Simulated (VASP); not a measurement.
These are LDA (Ceperley-Alder, Perdew-Zunger), VASP's LDA PAW potentials (set 64) (plane waves; VASP) values and carry that method's errors.

A VASP calculation is set up with these files.

### KPOINTS
```
K-points
0
gamma
7 7 3
0 0 0
```

**INCAR**
```
LMAXMIX  =  6   ! l cut-off of mixed one-centre charges
NEDOS  =  601   ! DOS grid
NELM  =  100
LWAVE  =  .False.
LREAL  =  .False.   ! projection in real space or not
PREC  =  Accurate
LASPH  =  .True.
LORBIT  =  11   ! lm-projected
ALGO  =  Normal
LCHARG  =  .True.
ENCUT  =  400   ! plane-wave cut-off (eV)
EDIFF  =  1E-7   ! SCF stop (eV)
SYSTEM  =  HgS
ISIF  =  2   ! forces and stress, cell fixed
LEFG  =  .True.
ISMEAR  =  -5
```

**POSCAR**
```
HgS
9.3140030
  0.4338942232   0.0000000000   0.0000000000
 -0.2169471116   0.3757633869   0.0000000000
  0.0000000000   0.0000000000   0.9999999728
Hg S
3 3
Cart
  0.1364934590   0.0000000000   0.6666669819
  0.3656474937   0.1182067925   0.3333329909
  0.1487003821   0.2575565944   0.0000000000
 -0.0087880893   0.3757633869   0.1666669955
 -0.1040795112   0.1802709856   0.8333329773
  0.1128676005   0.1954924012   0.4999999864
```

POTCAR, in this order: Hg S (LDA.64 set). Program: vasp_std.

The resulting files:

**OSZICAR**
```
       N       E                     dE             d eps       ncg     rms          rms(c)
DAV:   1     0.347660521730E+03    0.34766E+03   -0.22800E+04  1280   0.128E+03
DAV:   2     0.910474161971E+00   -0.34675E+03   -0.34020E+03  1424   0.340E+02
DAV:   3    -0.191246240584E+02   -0.20035E+02   -0.19938E+02  1536   0.796E+01
DAV:   4    -0.193792605563E+02   -0.25464E+00   -0.25442E+00  1456   0.941E+00
DAV:   5    -0.193831575060E+02   -0.38969E-02   -0.38966E-02  1576   0.114E+00    0.188E+01
DAV:   6    -0.178979005028E+02    0.14853E+01   -0.41892E+00  1672   0.199E+01    0.142E+01
DAV:   7    -0.178978731122E+02    0.27391E-04   -0.14681E+00  1560   0.593E+00    0.431E+00
DAV:   8    -0.178656635849E+02    0.32210E-01   -0.21722E-01  1464   0.382E+00    0.769E-01
DAV:   9    -0.178649340471E+02    0.72954E-03   -0.20412E-02  1480   0.133E+00    0.204E-01
DAV:  10    -0.178649131387E+02    0.20908E-04   -0.60008E-04  1536   0.144E-01    0.132E-01
DAV:  11    -0.178649495159E+02   -0.36377E-04   -0.88387E-04  1584   0.240E-01    0.863E-02
DAV:  12    -0.178648859266E+02    0.63589E-04   -0.25510E-04  1560   0.131E-01    0.263E-02
DAV:  13    -0.178648874378E+02   -0.15112E-05   -0.14803E-05  1488   0.175E-02    0.201E-02
DAV:  14    -0.178648875747E+02   -0.13692E-06   -0.10937E-07  1064   0.230E-03    0.198E-02
DAV:  15    -0.178648876817E+02   -0.10705E-06   -0.36967E-07  1152   0.377E-03    0.197E-02
DAV:  16    -0.178648873437E+02    0.33803E-06   -0.11011E-07   800   0.198E-03    0.176E-02
DAV:  17    -0.178648870817E+02    0.26201E-06   -0.13886E-07   744   0.185E-03    0.161E-02
DAV:  18    -0.178648868977E+02    0.18400E-06   -0.62722E-08   696   0.168E-03    0.140E-02
DAV:  19    -0.178648867727E+02    0.12505E-06   -0.59282E-08   696   0.123E-03    0.126E-02
DAV:  20    -0.178648865821E+02    0.19052E-06   -0.10005E-07   720   0.226E-03    0.985E-03
DAV:  21    -0.178648864163E+02    0.16585E-06   -0.23171E-07  1008   0.261E-03    0.640E-03
DAV:  22    -0.178648863437E+02    0.72571E-07   -0.93404E-08   688   0.172E-03
   1 F= -.17864886E+02 E0= -.17864886E+02  d E =0.000000E+00
```

### OUTCAR
```
------------------------ aborting loop because EDIFF is reached ----------------------------------------
  FORCE on cell =-STRESS in cart. coord.  units (eV):
  Direction    XX          YY          ZZ          XY          YZ          ZX
  --------------------------------------------------------------------------------------
  Total       -0.0412751     -0.0412750     -0.0414568     -0.0000000      0.0000000     -0.0000000
  in kB       -0.5019851     -0.5019850     -0.5041950     -0.0000000      0.0000000     -0.0000000
  external PRESSURE =      -0.5027217 kB  Pullay stress =       0.0000000 kB
  volume of cell :      131.74
      direct lattice vectors                 reciprocal lattice vectors
     4.041292097  0.000000000  0.000000000     0.247445613  0.142862804  0.000000000
    -2.020646048  3.499861313  0.000000000     0.000000000  0.285725608  0.000000000
     0.000000000  0.000000000  9.314002747     0.000000000  0.000000000  0.107365225
  FREE ENERGIE OF THE ION-ELECTRON SYSTEM (eV)
  ---------------------------------------------------
  free  energy   TOTEN  =       -17.8648863437 eV

  energy  without entropy=      -17.8648863437  energy(sigma->0) =      -17.86488634

 total charge

# of ion       s       p       d       tot
------------------------------------------
    1        0.765   0.378   9.361  10.504
    2        0.765   0.378   9.361  10.504
    3        0.765   0.378   9.361  10.504
    4        1.357   2.293   0.000   3.650
    5        1.357   2.293   0.000   3.650
    6        1.357   2.293   0.000   3.650
--------------------------------------------------
tot          6.365   8.015  28.082  42.461
```
(Selected blocks of OUTCAR.)

The structure comes from a computed database's HgS entry (P3_221), a phase known from measurement. It was relaxed first, which changed the volume by -20 %.
